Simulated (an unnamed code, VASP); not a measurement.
# Ga2SiS in VASP and in the unnamed code

```
Ga Si S
1.0
     3.74300    0.00000    0.00000
    -1.87150    3.24153    0.00000
     0.00000    0.00000    5.15171
Ga Si S
2 1 1
Direct
  0.66667 0.33333 0.23634
  0.66667 0.33333 0.76366
  0.00000 0.00000 0.50000
  0.33333 0.66667 0.00000
```

Change from the starting cell: species swapped into the Co2SbAs type (P-6m2, No. 187).

Alike in both runs: task relaxation of cell and atoms; functional PBE; k mesh 6 × 6 × 4; occupations gaussian, width 0.1 eV; no spin polarisation.

```csv
,VASP,unnamed code
version,VASP 6.6.1,unnamed code
potentials or method,"VASP PAW PBE potentials, release 64 (Ga_d, Si, S)","scalar-relativistic, plane waves, PAW"
plane-wave cutoff (eV),600,420
valence electrons in the cell,36,36
```

The unnamed code gave:

| Quantity | Value |
| --- | --- |
| gap on the k mesh at the Fermi level, each at its own relaxed structure (eV) | none |
| relaxed volume (Å³/atom) | 18.25 |
| relaxed cell length with the largest relative difference (Å) | 3.568 |
| energy change over the relaxation (meV/atom) | -469 |

**Question.** What did VASP give for the same quantities?

**Answer.** gap on the k mesh at the Fermi level, each at its own relaxed structure (eV): none; relaxed volume (Å³/atom): 18.24; relaxed cell length with the largest relative difference (Å): 3.566; energy change over the relaxation (meV/atom): -470.

A gap of «none» marks a metal or a gap that the smearing closes.

Caveats: the volume moved by over 15 % (VASP).

How long it took:

|  | VASP | unnamed code |
| --- | --- | --- |
| wall time | not given | 153 s |
| run on | 1 core | 1 thread |
| processor | AMD EPYC 7R13 (Zen 3) | Intel Xeon at 2.5 GHz (Skylake/Cascade Lake) |
| launch command | `mpirun -np 1 vasp_std > vasp.out` | `dft run input.yaml --threads 1 --pin off --max-ram 2560MiB --backend cpu --events-out ev --progress --plain --runs-dir out` |

Each time is that of a single run on a host shared with other jobs, which can slow it. The unnamed code's time covers its whole relaxation, of 13 steps. The unnamed code was a development build. These times show the scale of the cost.
